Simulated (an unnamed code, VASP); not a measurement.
**Cross-check of AgF between VASP and the unnamed code**

Aim: how closely do two programs agree when they are given the same cell, functional and k mesh? The cell is generated by rule, not measured, and may not be a known phase. The cell is taken from a series of runs on this material, whose earlier steps may have relaxed, scaled, displaced or heated it; both programs get it as it stands.

Main program and level: unnamed code; plane waves, with VASP 6.6.1 beside it; LDA.

The structure was built from a prototype and need not be the compound's stable phase.

### Step 1. Starting point

It takes space group Pm-3m (No. 221, cubic). The conventional cell has a = 2.902 Å, b = 2.902 Å, c = 2.902 Å, α = 90.00°, β = 90.00°, γ = 90.00°. Ag has 8 F at 2.51 Å nearest. F has 8 Ag at 2.51 Å nearest. Farther neighbours and most contacts between anions are not listed.

Structure file:

```cif
data_structure
_symmetry_space_group_name_H-M 'Pm-3m'
_symmetry_Int_Tables_number 221
_cell_length_a 2.9022
_cell_length_b 2.9022
_cell_length_c 2.9022
_cell_angle_alpha 90.000
_cell_angle_beta 90.000
_cell_angle_gamma 90.000
_cell_volume 24.44
loop_
_atom_site_label
_atom_site_type_symbol
_atom_site_symmetry_multiplicity
_atom_site_Wyckoff_symbol
_atom_site_fract_x
_atom_site_fract_y
_atom_site_fract_z
_atom_site_occupancy
Ag1 Ag 1 a 0.00000 0.00000 0.00000 1
F1 F 1 b 0.50000 0.50000 0.50000 1
```

### Step 2. The unnamed code: relaxation of cell and atoms, LDA

The unnamed code runs on its default PAW (the set named soft_2) files.

The relaxed volume is the usual yardstick between codes: in a stiff, nearly cubic crystal its relative difference is about their pressure difference at one cell divided by the bulk modulus.

input.yaml

```yaml
crystal:
  lattice:
    - [2.9021638392, 0.0, 0.0]
    - [0.0, 2.9021638392, 0.0]
    - [0.0, 0.0, 2.9021638392]
  atoms:
    - { symbol: Ag, position: [0.0, 0.0, 0.0] }
    - { symbol: F, position: [0.5, 0.5, 0.5] }
kpoints:
  mp_grid: { grid: [12, 12, 12] }
hamiltonian:
  xc: lda
scf:
  occupations: { method: methfessel_paxton, width: 0.15 }
output:
  forces: true
  stress: true
  eigenvalues: true
  write_density: true
  write_potential: true
  elf: true
  volumetric_format: npy
relax:
  adjacent_minimum: "off"
  f_tol: 0.001
  max_steps: 60
  cell: { stress_tol: 0.01 }
```

Run with:

```
> dft run input.yaml --threads 4 --pin off --max-ram 7168MiB --backend cpu --events-out ev --progress --plain --runs-dir out
```

Numbers of over 12 decimals in the logs are rounded to 6 here.

The log of the run:

```text
Engine: dft, aarch64-unknown-linux-gnu
Pseudopotentials: kind: paw
Pseudopotential: Ag, paw, valence charge 19, recommended cutoff 420 eV (normal), Ag.paw
Pseudopotential: F, paw, valence charge 7, recommended cutoff 420 eV (normal), F.paw
Functional definition: SPW92
  exchange = slater_x
  correlation = pw_c
Crystal: 2 atoms, lattice volume = 24.444 Å³
Basis set: ecut = 420 eV, 461 PW (Γ)
Bands: 17, of which v1, the nominal top of the filled ones, is band 13 counted from 1 (12 counted from 0)
Symmetry: 48 space group operations
Space group: Pm-3m (ITA 221), of the structure as read, at distance tolerance 2.9e-5 Å
k-points: 84 of 1728
Non-local potential: Ag, projectors of the file, l = 0: 3, l = 1: 2, l = 2: 2, l = 3: 1
Non-local potential: F, projectors of the file, l = 0: 2, l = 1: 2, l = 2: 1
PAW form: soft (Blöchl's): semilocal exchange-correlation on the pseudo side does not see the compensation charge
PAW frozen core: Ag, regenerated for the run's functional, and the local potential with it (the file was generated under x = pbe(κ = 0.804, μ = 0.219515), c = pbe(β = 0.066725))
PAW frozen core: F, regenerated for the run's functional, and the local potential with it (the file was generated under x = pbe(κ = 0.804, μ = 0.219515), c = pbe(β = 0.066725))
PAW one-centre angular grid: Ag, 590 points (default); XC on 64 Gauss nodes
PAW one-centre angular grid: F, 110 points (default); XC on 64 Gauss nodes
Initial density: superposition of atomic densities (neutral atoms: chi_scale 0, normalization atom), corrected by the library's trained network
Initial wavefunctions: pseudopotential atomic-orbital guess
Functional: x = slater, c = lda
SCF iter   1: F=—  HF=-8250.806333 eV  |F-HF|=—  |Δ(HF+E_count)|=         —  Δρ=2.57e-2  dr2=1.16e-1  ethr=1.77e-3  ⟨swp⟩=4.7  Hψ=5880  notcnv=0
preconditioner: auto → none  [metal: Δε(μ)=0.053 eV  Ē_g=15.317 eV  σ=0.150 eV  W_gap=0.29  n_scr=6 (ndim 8)  ℏωp=31.9 eV  f_vac=0.000  D(μ)=0.58/eV (n_scr^D=0)  sad-step TF]
SCF iter   2: F=—  HF=-8250.782133 eV  |F-HF|=—  |Δ(HF+E_count)|=   2.42e-2  S|Δr|=    0.00e0  Δρ=1.30e-2  dr2=3.32e-2  ethr=4.45e-4  ⟨swp⟩=1.2  Hψ=2117  notcnv=0
SCF iter   3: F=—  HF=-8250.773067 eV  |F-HF|=—  |Δ(HF+E_count)|=   9.07e-3  S|Δr|=    0.00e0  Δρ=1.62e-3  dr2=4.59e-4  ethr=1.28e-4  ⟨swp⟩=2.2  Hψ=1927  notcnv=0
SCF iter   4: F=—  HF=-8250.772935 eV  |F-HF|=—  |Δ(HF+E_count)|=   1.32e-4  S|Δr|=    0.00e0  Δρ=4.63e-4  dr2=3.84e-5  ethr=1.77e-6  ⟨swp⟩=2.4  Hψ=2387  notcnv=0
SCF iter   5: F=—  HF=-8250.772914 eV  |F-HF|=—  |Δ(HF+E_count)|=   2.15e-5  S|Δr|=    0.00e0  Δρ=3.52e-5  dr2=8.64e-8  ethr=3.85e-10  ⟨swp⟩=7.0  Hψ=10143  notcnv=0
SCF iter   6: F=-8250.772914 eV  HF=-8250.772914 eV  |F-HF|=2.26e-9  |Δ(HF+E_count)|=   7.82e-8  S|Δr|=    0.00e0  Δρ=4.36e-6  dr2=3.22e-9  ethr=3.32e-10  ⟨swp⟩=5.0  Hψ=7280  notcnv=0
SCF 1 converged in 6 iterations: F = -8250.772914 eV  dr2 = 3.22e-9
  greatest PAW one-centre occupation: 1.002 electrons in one spin orbital (limit 2), on the Ag atom at site 0 (counted from 0), in its partial waves of l = 0
relax step   1: F+E_penalty+E_count = -8250.77291378 eV  Δ(F+E_penalty+E_count) = +0.000e0 eV  max|allowed force component| = 2.136e-30 eV/Å  Δτ_max = 0.0000 Å  P = -0.033 GPa  Ω = 24.444 Å³  (6 SCF iters, dr2 threshold 1.00e-7 eV, accepted)
[...]
relax step   2: F+E_penalty+E_count = -8250.77294766 eV  Δ(F+E_penalty+E_count) = -3.388e-5 eV  max|allowed force component| = 4.700e-30 eV/Å  Δτ_max = 0.0000 Å  P = +0.006 GPa  Ω = 24.436 Å³  energy of the carried Pulay correction = +3.326e-5 eV  (4 SCF iters, dr2 threshold 2.66e-9 eV, accepted)
[...]
relax step   3: F+E_penalty+E_count = -8250.77284404 eV  Δ(F+E_penalty+E_count) = +1.036e-4 eV  max|allowed force component| = 4.470e-30 eV/Å  Δτ_max = 0.0000 Å  P = +0.004 GPa  Ω = 24.436 Å³  stress off target by 3.55e-3 GPa  SCF on the basis re-selected at this cell (its energy is not comparable with the rows above)  (4 SCF iters)
basis re-selected at this cell: Δ(F+E_penalty+E_count) = +1.036e-4 eV, ΔP = -0.003 GPa vs the last step (what re-selecting the basis moved, of the pressure what is left beyond the Pulay correction that the steps carried, after the strain that the cell walked since its last selection, with what the two solves' SCF thresholds leave and, on support functions, any second-order correction that the steps lacked; it is no m [...]
SCF converged after 4 iterations
Stability not checked: this state was not tested for a lower state beside it, because cold or Methfessel-Paxton smearing, or corrected tetrahedra, fill the levels in a way that the test cannot read (fill_not_monotonic; see scf.lower_state_search)
Free energy (F): -8250.772844 eV
Harris-Foulkes:  -8250.772844 eV  (|F-HF|=1.82e-12)
Internal energy: -8250.776137 eV  (E = F + TS)
E sigma→0 (E₀):  -8250.773667 eV
Entropy (-TS):   0.003293 eV (1.647 meV/atom)
Fermi energy:    11.846584 eV
--- Per-component energies (eV) ---
  E_band       = -267.140449
  E_kinetic    = 733.459993
  E_local      = -2681.712681  (includes V_loc(G=0)·N_el)
  E_nonlocal   = 166.479590
  E_hartree    = 1166.390071
  E_xc         = -259.954247
  E_vxc        = -333.328102  (∫ρ·V_xc dr)
  E_paw        = -3960.780392  (= ΣΔE_a)
  E_vpaw       = -484.821634  (= ΣTr[D̂ρ^β])
  E_aug_tail   = 0.002229  (compensation charges beyond the density's cutoff)
  E_ewald      = -3415.498759
  E_core_change = 0.838059  (= ΣΔE_core)
  E_smearing   = 0.003293  (= −TS)
  E_closure    = 0.000000  (closes the sum)
  Σ components = -8250.772844   (vs F -8250.772844, Δ=0.00e0)
--- Forces (eV/Å), atoms counted from 1 ---
  atom   1  Ag    -0.00000000    -0.00000000     0.00000000
  atom   2  F      0.00000000     0.00000000     0.00000000
  max |Σ_I F_I| component: 5.78e-30 eV/Å
--- Stress (GPa, compression-positive) ---
        0.003549       0.000000      -0.000000
        0.000000       0.003549       0.000000
        0.000000       0.000000       0.003549
  P = ⅓ Tr σ = 0.0035 GPa (0.035 kbar)
--- Band table (eV; the first three rows and the last of 84) ---
  k-point 0: bands = [... 9 lower, 8.8108, 11.0023, 11.0119, 11.0119, 11.0119, 28.9285, 28.9285, 29.2408]
  k-point 1: bands = [... 9 lower, 9.0290, 11.0175, 11.0620, 11.0620, 11.4011, 27.2867, 28.8471, 29.2616]
  k-point 2: bands = [... 9 lower, 9.4229, 11.0329, 11.1887, 11.1887, 12.2494, 25.3447, 28.6189, 29.2929]
  k-point 83: bands = [... 9 lower, 11.6778, 11.8819, 11.8819, 11.8819, 20.0738, 20.0738, 20.0738, 25.1894]
--- Relaxed structure (2 steps of the walk, 2 accepted, 1 SCFs on fresh bases) ---
  F+E_penalty+E_count = -8250.77284404 eV   max|allowed force component| = 4.470e-30 eV/Å   (the final SCF, on the basis selected at the relaxed cell)
  cell:  # Å, volume = 24.4362 Å³
    - [2.901868, 0.0, 0.0]
    - [0.0, 2.901868, 0.0]
    - [0.0, 0.0, 2.901868]
  atoms:
    - { symbol: Ag, position: [0, 0, 0] }
    - { symbol: F, position: [0.5, 0.5, 0.5] }
```

Elapsed: 6.6 s, on 4 threads of Arm Neoverse N1, shared host; peak memory 0.32 GiB.

### Step 3. VASP: relaxation of cell and atoms, LDA

The same cell, functional (in two slightly different forms), mesh and smearing now go to VASP, with its own data sets.

Lines of VASP's logs that name or quote its potential files are left out.

INCAR

```
SYSTEM = AgF
PREC = Accurate
ENCUT = 600
EDIFF = 1E-07
NELM = 120
ISMEAR = 1
SIGMA = 0.15
LREAL = .FALSE.
ALGO = Normal
GGA = PW92
NBANDS = 15
LASPH = .TRUE.
LORBIT = 11
LWAVE = .FALSE.
LCHARG = .FALSE.
ISIF = 3
IBRION = 2
NSW = 80
EDIFFG = -0.005
GGA_COMPAT = .FALSE.
NELMIN = 4
```

POSCAR

```
AgF
1.0
    2.9021640000      0.0000000000      0.0000000000
    0.0000000000      2.9021640000      0.0000000000
    0.0000000000      0.0000000000      2.9021640000
Ag F
1 1
Direct
    0.0000000000      0.0000000000      0.0000000000
    0.5000000000      0.5000000000      0.5000000000
```

KPOINTS

```
Automatic mesh
0
Gamma
12 12 12
0 0 0
```

Potentials, in the order of the species: Ag and F (LDA family, release 64).

Run with:

```
> mpirun -np 1 vasp_std
```

The log of the run:

```text
[banner, memory and clock lines left out]
running    1 mpi-ranks, on    1 nodes
 distrk:  each k-point on    1 cores,    1 groups
 distr:  one band on    1 cores,    1 groups

 POSCAR found type information on POSCAR AgF
 POSCAR found :  2 types and       2 ions
|                                                                             |
|               ----> ADVICE to this user running VASP <----                  |
|                                                                             |
|     You enforced a specific xc type in the INCAR file but a different       |
|     [... a line on the potential file left out ...]
|     I HOPE YOU KNOW WHAT YOU ARE DOING!                                     |
|                                                                             |

 LDA part: xc-table for (Slater(with rela. corr.)+PW92), standard interpolation
 POSCAR, INCAR and KPOINTS ok, starting setup
 FFT: planning ... GRIDC
 FFT: planning ... GRID_SOFT
 FFT: planning ... GRID
 WAVECAR not read
 entering main loop
       N       E                     dE             d eps       ncg     rms          rms(c)
DAV:   1     0.107491445718E+03    0.10749E+03   -0.10744E+04  2552   0.133E+03
DAV:   2    -0.606182393058E+01   -0.11355E+03   -0.10527E+03  2954   0.291E+02
DAV:   3    -0.860757351245E+01   -0.25457E+01   -0.25411E+01  2926   0.465E+01
DAV:   4    -0.861610327265E+01   -0.85298E-02   -0.85296E-02  3052   0.283E+00
DAV:   5    -0.861615251642E+01   -0.49244E-04   -0.49244E-04  2975   0.218E-01    0.656E+00
DAV:   6    -0.791385229966E+01    0.70230E+00   -0.21134E+00  2758   0.211E+01    0.569E+00
DAV:   7    -0.784623975765E+01    0.67613E-01   -0.21823E-01  2548   0.710E+00    0.324E+00
DAV:   8    -0.783358605166E+01    0.12654E-01   -0.10143E-01  2835   0.324E+00    0.755E-01
DAV:   9    -0.782971994593E+01    0.38661E-02   -0.83813E-03  2821   0.138E+00    0.884E-02
DAV:  10    -0.782973892357E+01   -0.18978E-04   -0.61498E-04  2695   0.234E-01    0.453E-02
DAV:  11    -0.782973026641E+01    0.86572E-05   -0.32966E-05  3122   0.757E-02    0.781E-03
DAV:  12    -0.782972974095E+01    0.52546E-06   -0.25027E-06  2716   0.217E-02    0.285E-03
DAV:  13    -0.782972976954E+01   -0.28589E-07   -0.40848E-08  1827   0.204E-03
   1 F= -.78297298E+01 E0= -.78307777E+01  d E =-.782973E+01
 curvature:   0.00 expect dE= 0.000E+00 dE for cont linesearch  0.000E+00
 trial: gam= 0.00000 g(F)=  0.000E+00 g(S)=  0.163E-03 ort = 0.000E+00 (trialstep = 0.100E+01)
 search vector abs. value=  0.163E-03
 bond charge predicted
       N       E                     dE             d eps       ncg     rms          rms(c)
DAV:   1    -0.783237289684E+01   -0.26432E-02   -0.36107E-02  2562   0.211E+00    0.368E-01
DAV:   2    -0.782988618185E+01    0.24867E-02   -0.58205E-03  2576   0.802E-01    0.812E-02
DAV:   3    -0.782979194624E+01    0.94236E-04   -0.22588E-04  2669   0.265E-01    0.729E-02
DAV:   4    -0.782978177231E+01    0.10174E-04   -0.23751E-05  2835   0.478E-02    0.437E-02
DAV:   5    -0.782977732720E+01    0.44451E-05   -0.60422E-06  2744   0.217E-02    0.548E-03
DAV:   6    -0.782977688031E+01    0.44689E-06   -0.11211E-06  2898   0.154E-02    0.108E-03
DAV:   7    -0.782977689772E+01   -0.17409E-07   -0.12279E-07  1777   0.392E-03
   2 F= -.78297769E+01 E0= -.78308162E+01  d E =-.471282E-04
 trial-energy change:   -0.000047  1 .order   -0.000054   -0.000163    0.000054
 step:   0.7091(harm=  0.7500)  dis= 0.00000  next Energy=    -7.829785 (dE=-0.552E-04)
 bond charge predicted
       N       E                     dE             d eps       ncg     rms          rms(c)
DAV:   1    -0.783000493180E+01   -0.22805E-03   -0.30692E-03  2534   0.615E-01    0.107E-01
DAV:   2    -0.782979471976E+01    0.21021E-03   -0.49293E-04  2562   0.233E-01    0.239E-02
DAV:   3    -0.782978670965E+01    0.80101E-05   -0.19141E-05  2670   0.775E-02    0.214E-02
DAV:   4    -0.782978584867E+01    0.86098E-06   -0.20449E-06  2828   0.139E-02    0.129E-02
DAV:   5    -0.782978547391E+01    0.37476E-06   -0.51356E-07  2730   0.633E-03    0.161E-03
DAV:   6    -0.782978543421E+01    0.39697E-07   -0.94119E-08  1480   0.456E-03
   3 F= -.78297854E+01 E0= -.78308276E+01  d E =-.556647E-04
 curvature:  -0.36 expect dE=-0.286E-08 dE for cont linesearch -0.286E-08
 trial: gam=-0.00689 g(F)=  0.177E-64 g(S)=  0.784E-08 ort = 0.113E-05 (trialstep = 0.942E+00)
 search vector abs. value=  0.100E-09
 reached required accuracy - stopping structural energy minimisation
```

Hardware: 1 MPI rank of Intel Xeon 6975P-C (Granite Rapids), shared host.

OUTCAR, selected parts (step 3):

```text
ion  position               nearest neighbor table
   1  0.000  0.000  0.000-   2 2.51   2 2.51   2 2.51   2 2.51   2 2.51   2 2.51   2 2.51   2 2.51

  LATTYP: Found a simple cubic cell.
 ALAT       =     2.9021640000

 Subroutine GETGRP returns: Found 48 space group operations
 (whereof 48 operations were pure point group operations)

The static configuration has the point symmetry O_h .

 Found     84 irreducible k-points:

   k-points           NKPTS =     84   k-points in BZ     NKDIM =     84   number of bands    NBANDS=     15

   dimension x,y,z NGX =    24 NGY =   24 NGZ =   24
   dimension x,y,z NGXF=    48 NGYF=   48 NGZF=   48

   ENCUT  =  600.0 eV  44.10 Ry    6.64 a.u.   5.80  5.80  5.80*2*pi/ulx,y,z

   NELECT =      18.0000    total number of electrons

 k-points in reciprocal lattice and weights: Automatic mesh
   0.00000000  0.00000000  0.00000000       0.001
   0.08333333  0.00000000  0.00000000       0.003
   0.16666667  0.00000000  0.00000000       0.003
   0.25000000  0.00000000  0.00000000       0.003
   0.33333333  0.00000000  0.00000000       0.003
   0.41666667  0.00000000  0.00000000       0.003
   0.50000000  0.00000000  0.00000000       0.002
   0.08333333  0.08333333  0.00000000       0.007
   0.16666667  0.08333333  0.00000000       0.014
[...]
0.50000000  0.50000000  0.41666667       0.003
   0.50000000  0.50000000  0.50000000       0.001

 average (electrostatic) potential at core
       1 -71.8842       2 -73.3791

 E-fermi :   4.7013

 k-point     1 :       0.0000    0.0000    0.0000
  band No.  band energies     occupation
    ...
      6       1.6593      2.00000
      7       3.8531      2.00000
      8       3.8531      2.00000
      9       3.8531      2.00000
     10       3.8729      2.00000
     11      21.8199      0.00000
     12      21.8199      0.00000
     13      22.1246      0.00000
     14      22.1246      0.00000
     15      22.1246      0.00000

 k-point     2 :       0.0833    0.0000    0.0000
  band No.  band energies     occupation
    ...
      6       1.8668      2.00000
      7       3.8587      2.00000
      8       3.9041      2.00000
      9       3.9041      2.00000
     10       4.2711      2.00038
     11      20.1677      0.00000
     12      21.7375      0.00000
     13      22.1444      0.00000
     14      22.1444      0.00000
     15      23.6170      0.00000

 k-point     3 :       0.1667    0.0000    0.0000
  band No.  band energies     occupation
    ...
      5       1.5260      2.00000
      6       2.2594      2.00000
      7       3.8743      2.00000
      8       4.0331      2.00000
      9       4.0331      2.00000
     10       5.1197     -0.00058
     11      18.2220      0.00000
     12      21.5065      0.00000
     13      22.1737      0.00000
     14      22.1737      0.00000
    ...

  Total       -0.0003291     -0.0003291     -0.0003291     -0.0000000      0.0000000     -0.0000000
  in kB       -0.0216252     -0.0216252     -0.0216252     -0.0000000      0.0000000     -0.0000000
  external PRESSURE =      -0.0216252 kB  Pullay stress =       0.0000000 kB

  energy-cutoff  :      600.00
  volume of cell :       24.38
      direct lattice vectors                 reciprocal lattice vectors
     2.899808639  0.000000000  0.000000000     0.344850342  0.000000000  0.000000000
    -0.000000000  2.899808639  0.000000000    -0.000000000  0.344850342  0.000000000
    -0.000000000 -0.000000000  2.899808639    -0.000000000 -0.000000000  0.344850342

 POSITION                                       TOTAL-FORCE (eV/Angst)
 -----------------------------------------------------------------------------------
      0.00000      0.00000      0.00000         0.000000      0.000000      0.000000
      1.44990      1.44990      1.44990        -0.000000     -0.000000      0.000000
 -----------------------------------------------------------------------------------
    total drift:                                0.000000      0.000000     -0.000000

  FREE ENERGIE OF THE ION-ELECTRON SYSTEM (eV)
  ---------------------------------------------------
  free  energy   TOTEN  =        -7.8297854342 eV

  energy  without entropy=       -7.8329119366  energy(sigma->0) =       -7.83082760

 reached required accuracy - stopping structural energy minimisation

 total charge
# of ion       s       p       d       tot
------------------------------------------
    1        0.206   0.169   9.369   9.744
    2        1.736   4.252   0.000   5.988
--------------------------------------------------
tot          1.942   4.422   9.369  15.732

[... 3 further parts left out ...]
```

CONTCAR:

```
AgF
   1.00000000000000
     2.8998086389127136    0.0000000000000000    0.0000000000000000
    -0.0000000000000000    2.8998086389127136    0.0000000000000000
    -0.0000000000000000   -0.0000000000000000    2.8998086389127136
  Ag              F
     1     1
Direct
     0.0000000000000000    0.0000000000000000    0.0000000000000000
     0.5000000000000000    0.5000000000000000    0.5000000000000000
```

### Step 4. Side by side

Known differences besides the potentials themselves: the data sets hold 26 valence electrons in the unnamed code (on its default PAW (the set named soft_2) files) and 18 in VASP; the cutoff is 420 eV in the unnamed code and 600 eV in VASP; VASP's log shows a relativistic correction to its local exchange, the unnamed code's none; the unnamed code adds a Pulay correction to the stress that steers its cell, VASP none. Total energies have different zeros and are not compared.

The two programs side by side:

```
                                         quantity  unnamed  VASP  difference
                                      volume (Å³)   24.44  24.38     +0.21 %
edge a after relaxation, in the typed setting (Å)   2.902  2.900     +0.07 %
```

### Step 5. Results

| Quantity | Value |
| --- | --- |
| difference in volume (relaxation of cell and atoms, LDA) | 0.21 % |

**Reading.** The difference in volume is 0.21 % (relaxation of cell and atoms, LDA), within the 1.2 % picked in this series as the mark of a large difference, as far as the stopping tolerances let one tell. The data sets hold unlike numbers of valence electrons (26 in the unnamed code and 18 in VASP), so part of the differences may come from the potentials. 1 further pair of this series is not shown here. How closely two codes agree says nothing of how well the functional describes the real material.

[Lines on the potential files, build, host, timing and source positions are cut from VASP's logs without a mark.]

[Logs are printed without paths, hosts, clocks, repeated set-up lines and the standing remarks that a program may print on its own settings, such as how far it seeks lower states.]

[Hosts, paths, dates, database ids (printed as entryN), source tags and the programs' standing remarks are cut or masked in the printed files.]

[VASP runs that did not converge can be left out without a line of their own.]
